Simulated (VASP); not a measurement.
Input of a VASP 6.6.1 run:

File INCAR:

```
SYSTEM = CaAlGeH
PREC = Accurate
ENCUT = 520
EDIFF = 1E-6
ISMEAR = 1
SIGMA = 0.15
LREAL = .FALSE.
LASPH = .TRUE.
NELM = 100
ALGO = Normal
ISIF = 2
LWAVE = .FALSE.
LCHARG = .FALSE.
GGA = PE
NBANDS = 22
```

Contents of KPOINTS:

```
regular mesh
0
G
  4 4 3
  0 0 0
```

The input POSCAR:

```
CaAlGeH
1.0
    2.0788700000      3.4129300000      0.0925690000
   -2.1246170000      3.4393420000      0.1504650000
   -0.0669430000      0.1622410000      4.6778200000
Al H Ge Ca
1 1 1 1
Direct
    0.6670974651      0.6820137191      0.5674374517
    0.6292249266      0.6723448619      0.9395679843
    0.3714167166      0.3107415945      0.4212568230
    0.9280422895      0.0777620348      0.0118120382
```

Potentials or basis: VASP PAW PBE potentials, release 64 (Al, H, Ge_d, Ca_sv).

Command:

```bash
$ cat potpaw_PBE.64/Al/POTCAR potpaw_PBE.64/H/POTCAR potpaw_PBE.64/Ge_d/POTCAR potpaw_PBE.64/Ca_sv/POTCAR > POTCAR
$ mpirun -np 1 vasp_std > vasp.out
```

(1) Estimate the band gap on the k mesh.

(2) Predict the pressure.

(3) Predict the largest force.

Results:

(1) 0.40 eV, indirect (least direct gap 1.13 eV).

(2) 6.4 GPa.

(3) 2.295 eV/Å.

Caveat: the k mesh is coarse (spacing up to 0.45 Å⁻¹), so the values aren't converged.

Time and hardware: the PBE single point behind this (4 atoms in its input) took 42 s on one MPI rank of Intel Xeon Platinum 8488C (Sapphire Rapids). The host was shared with other jobs.
